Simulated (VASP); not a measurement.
Input of a VASP 6.6.1 run:

Contents of INCAR:

```
SYSTEM = Cu5C2
PREC = Accurate
ENCUT = 520
EDIFF = 1E-6
ISMEAR = -1
SIGMA = 0.05
LREAL = .False.
LASPH = .True.
NELM = 100
ALGO = Normal
ISIF = 2
LWAVE = .False.
LCHARG = .False.
GGA = BO
LUSE_VDW = .True.
AGGAC = 0.0
PARAM1 = 0.1833333333
PARAM2 = 0.22
NBANDS = 40
```

Contents of KPOINTS:

```
regular mesh
0
Gamma
  12 12 1
  0 0 0
```

Contents of POSCAR:

```
Cu5C2
1.0
    2.5560000000      0.0000000000      0.0000000000
   -1.2780000000      2.2135609321      0.0000000000
    0.0000000000      0.0000000000     24.9480000000
Cu C
5 2
Direct
    0.0000000000      0.0000000000      0.2605419272
    0.3333333333      0.6666666667      0.3441959275
    0.6666666667      0.3333333333      0.4278499278
    0.0000000000      0.0000000000      0.5115039282
    0.3333333333      0.6666666667      0.5951579285
    0.3333333333      0.6666666667      0.7394580728
    0.6666666667      0.3333333333      0.7394580728
```

Potentials or basis: VASP PAW PBE potentials, release 64 (Cu, C).

The run is started by

```sh
$ cat potpaw_PBE.64/Cu/POTCAR potpaw_PBE.64/C/POTCAR > POTCAR
$ mpirun -np 1 vasp_std > vasp.out
```

Predict the band gap on the k mesh.

none (metal or under the smearing width).

Predict the largest force.

0.042 eV/Å.

Forces on the atoms (eV/Å):
```
Cu   0.000  0.000  0.004
Cu   0.000  0.000  0.032
Cu   0.000  0.000 -0.001
Cu   0.000  0.000 -0.035
Cu   0.000  0.000  0.042
C    0.000  0.000 -0.029
C    0.000  0.000 -0.014
```

Caveat: the PAW data sets were made with another functional, which shifts forces and pressure a little.

The optB88-vdW single point behind this (7 atoms in its input) needed 5.1 min on one MPI rank of Intel Xeon Platinum 8559C (Emerald Rapids). The host was shared with other jobs, which can slow a run.
